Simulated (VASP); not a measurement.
MnSb relaxed from several starting structures; energies are relative to the lowest found, and a gap of 0.00 means none at this level. All cells were run in ferromagnetic order. The wurtzite start flattened into a structure like hexagonal BN, with Mn and Sb in the same planes and five neighbours each; it shares its space group with the NiAs type but is a different structure. Level of theory: r2SCAN meta-GGA, VASP's PBE PAW potentials (set 64) (plane waves; VASP).

Unless said otherwise, spin-orbit coupling is left out, though it shifts the bands of the heavy elements here.

| start | relaxed space group | ΔE (meV/atom) | V (Å³/atom) | gap (eV) | moment (μB/atom) |
|---|---|---|---|---|---|
| NiAs type | P6_3/mmc (194) | ___ | ___ | ___ | ___ |
| rock salt | Fm-3m (225) | 79 | 22.28 | 0.00 | 2.02 |
| zinc blende | F-43m (216) | 324 | 29.69 | 0.00 | 2.00 |
| wurtzite | P6_3/mmc (194) | ___ | ___ | ___ | ___ |
| CsCl type | Pm-3m (221) | 413 | 21.38 | 0.00 | 1.96 |

**Question.** Fill in the missing entries.

**Answer.** 
- NiAs type, ΔE (meV/atom): 0
- NiAs type, V (Å³/atom): 21.34
- NiAs type, gap (eV): 0.00
- NiAs type, moment (μB/atom): 1.85
- wurtzite, ΔE (meV/atom): 176
- wurtzite, V (Å³/atom): 26.94
- wurtzite, gap (eV): 0.00
- wurtzite, moment (μB/atom): 2.00
